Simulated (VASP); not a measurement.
Input:

```
GdN
1.0
    0.00000     2.49000     2.49000
    2.49000     0.00000     2.49000
    2.49000     2.49000     0.00000
Gd N
1 1
Direct
  0.00000   0.00000   0.00000
  0.50000   0.50000   0.50000
```

These are PBE GGA, VASP's PBE PAW potentials (set 64) (plane waves; VASP 6.6.1) values and carry that method's errors. Numerical set-up: 600 eV cut-off, 12×12×12 Γ-centred mesh, first-order Methfessel-Paxton smearing of 0.10 eV, potentials Gd_3 N.

The 4f electrons are frozen in the core of the lanthanide potential, so 4f levels, which can set the real gap, and their magnetism are missing.

Each row applies one change to this cell, which was relaxed at other settings and keeps the small stress of the first row; at a fixed cut-off the stress holds a Pulay part, so it need not integrate to ΔE exactly. Stress is in GPa, positive when the cell is compressed.

```csv
change,ΔE (meV/atom),σxx,σyy,σzz,"largest shear component, with its sign (GPa)",largest force (eV/Å)
none,0.0,0.04,0.04,0.04,0.00,0.000
biaxial strain of -4.0 % in the xz plane,71.2,20.46,6.59,20.46,0.00,0.000
uniaxial strain of +1.0 % along z,1.3,-0.74,-0.74,-2.97,0.00,0.000
atom 2 (N) moved by 0.075 Å along x,0.7,0.97,-0.22,-0.22,0.00,0.067
atom 2 (N) moved by -0.150 Å along y,7.3,-0.70,3.75,-0.70,0.00,0.316
atom 1 (Gd) moved by -0.075 Å along z,0.7,-0.22,-0.22,0.97,0.00,0.067
atom 1 (Gd) moved by 0.200 Å along x,18.3,6.67,-1.02,-1.02,0.00,0.585
```

Failed runs are left out, and for metals the shear rows, which the mesh's noise covers.

The compound is GdN in the rock salt structure. The cell was not relaxed at this level.
